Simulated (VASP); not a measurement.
Set up this calculation in VASP 6.6.1, as the native input.

| Item | Value |
| --- | --- |
| Task | single point |
| Functional | PBEsol |
| Potentials or basis | VASP PAW PBE potentials, release 64 (Os, Sr_sv, H) |
| Cutoff | 520 eV |
| k mesh | 6 × 6 × 6 |
| Occupations | fermi-dirac, width 0.0159 eV |
| Spin | no spin polarisation |
| Dipole correction | no |
| Further INCAR settings | ALGO = Normal; EDIFF = 1e-06; NBANDS = 27 |

The structure of Sr2H6Os lies in POSCAR:

```
Sr2H6Os
1.0
    0.0000000000      3.7734001210      3.7734001210
    3.7734001210      0.0000000000      3.7734001210
    3.7734001210      3.7734001210      0.0000000000
Os Sr H
1 2 6
Direct
    0.0000000000      0.0000000000      0.0000000000
    0.2500000000      0.2500000000      0.2500000000
    0.7500000000      0.7500000000      0.7500000000
    0.7713897704      0.2286102296      0.2286102296
    0.2286102296      0.7713897704      0.2286102296
    0.2286102296      0.7713897704      0.7713897704
    0.7713897704      0.2286102296      0.7713897704
    0.2286102296      0.2286102296      0.7713897704
    0.7713897704      0.7713897704      0.2286102296
```

These files were run (other wordings do the same):

INCAR

```
ALGO = Normal
EDIFF = 1E-6
ENCUT = 520
GGA = PS
ISIF = 2
ISMEAR = -1
LASPH = True
LCHARG = True
LELF = True
LREAL = False
LVHAR = True
LWAVE = False
NBANDS = 27
NELM = 100
PREC = Accurate
SIGMA = 0.0159
```

KPOINTS

```
k-points
0
Gamma
  6 6 6
```

Potentials or basis: VASP PAW PBE potentials, release 64 (Os, Sr_sv, H).

Launch:

```bash
$ cat potpaw_PBE.64/Os/POTCAR potpaw_PBE.64/Sr_sv/POTCAR potpaw_PBE.64/H/POTCAR > POTCAR
$ mpirun -np 1 vasp_std > vasp.out
```

Results of the run:

```
Pressure               : 0.3 GPa
Largest force          : 0.039 eV/Å
Band gap on the k mesh : 2.34 eV, indirect (least direct gap 2.42 eV)
```

Caveat: the PAW data sets were made with another functional, which shifts forces and pressure a little; spin-orbit coupling is left out, which moves the levels of the heavy elements.

It took 52 s on 1 thread of AMD EPYC 7R13 Processor (Zen 3) (shared host), peak memory 0.23 GiB.
